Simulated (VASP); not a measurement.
A 63-atom supercell of SiC (zinc blende) holds V on the Si site with a neighbouring C vacancy in charge state +0. It is relaxed twice with PBE, with the total moment held at 1 and at 3 μB, and the energies are then computed with HSE06 without moving the atoms. These are HSE06 screened hybrid, VASP's PBE PAW potentials (set 64) (plane waves; VASP) values and carry that method's errors. Settings: PREC = Normal, LREAL = Auto, ISYM = 0, EDIFF = 1E-5, 400 eV cut-off, 1×1×1 Γ-centred mesh, Gaussian smearing of 0.050 eV, potentials Si C V_sv.

The supercell is sampled at Γ alone, which is coarse: total energies, pressure and levels can be off, energies of defects by several tenths of an eV.

Question: Which spin state lies lower, and by how much?

Answer: The state with 3 μB lies lower, by 0.21 eV.

The cell is a supercell with a defect, built from SiC (zinc blende). The cell's shape comes from a PBE relaxation.
